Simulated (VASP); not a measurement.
Calculation: LDA (Ceperley-Alder, Perdew-Zunger), VASP's LDA PAW potentials (set 64) (plane waves; VASP).

VASP ran on this input.

File KPOINTS:
```
K-points
0
G
  3 3 3
0 0 0
```

### POSCAR
```
Al2HgTe4
1
   -3.0475070000     3.0475070000     5.8280080000
    3.0475070000    -3.0475070000     5.8280080000
    3.0475070000     3.0475070000    -5.8280080000
Al Hg Te
2 1 4
Direct
  0.2500000000   0.7500000000   0.5000000000
  0.5000000000   0.5000000000   0.0000000000
  0.0000000000   0.0000000000   0.0000000000
  0.8641800000   0.3948700000   0.9847700000
  0.6051300000   0.5899000000   0.4693100000
  0.4101000000   0.8794100000   0.0152300000
  0.1205900000   0.1358200000   0.5306900000
```

INCAR:
```
SYSTEM=Al2HgTe4
PREC=Accurate; ENCUT=300; LREAL=.FALSE.
LASPH=.TRUE.
EDIFF=1E-6; NELM=100; ALGO=Normal
LMAXMIX=6
ISMEAR=-1; SIGMA=0.02
ISIF=2
LWAVE=.FALSE.; LCHARG=.FALSE.
```

POTCAR, in this order: Al Hg Te (LDA.64 set). Program: vasp_std.

Unless said otherwise, spin-orbit coupling is left out, though it shifts the bands of the heavy elements here.

Problem. Estimate the energy per atom (σ→0), pressure, largest force, band gap (on the k-mesh).

Solution. 
energy per atom (σ→0): -3.838 eV/atom
band gap (on the k-mesh): 1.22 eV
pressure: 1.02 GPa
largest force: 0.406 eV/Å

OSZICAR:
```
...
DAV:   8    -0.268682809117E+02    0.12230E-01   -0.15135E-01   328   0.393E+00    0.120E+00
DAV:   9    -0.268683316888E+02   -0.50777E-04   -0.13670E-02   359   0.135E+00    0.408E-01
DAV:  10    -0.268676712395E+02    0.66045E-03   -0.19952E-03   344   0.366E-01    0.125E-01
DAV:  11    -0.268676620468E+02    0.91927E-05   -0.20016E-03   350   0.372E-01    0.884E-02
DAV:  12    -0.268676128099E+02    0.49237E-04   -0.30505E-04   335   0.166E-01    0.514E-02
DAV:  13    -0.268676079919E+02    0.48180E-05   -0.46906E-05   352   0.425E-02    0.210E-02
DAV:  14    -0.268676076199E+02    0.37200E-06   -0.89399E-06   373   0.243E-02
   1 F= -.26867608E+02 E0= -.26867608E+02  d E =-.196399E-10
```

The structure comes from a computed database's Al2HgTe4 entry (I-4); how it stands against other phases isn't given here. The cell was scaled from that entry's and not relaxed at this level, so the pressure and forces are those of a strained crystal. The pressure also carries a Pulay error from the finite basis at the 300 eV cutoff. The k-mesh is coarse (spacing up to 0.49 per Å, 2π included), so the numbers may not be converged in it. The run is one of a series of settings (GGA removed, POTCAR Al Hg Te (LDA.64 set) against the base run), some of them coarse on purpose.
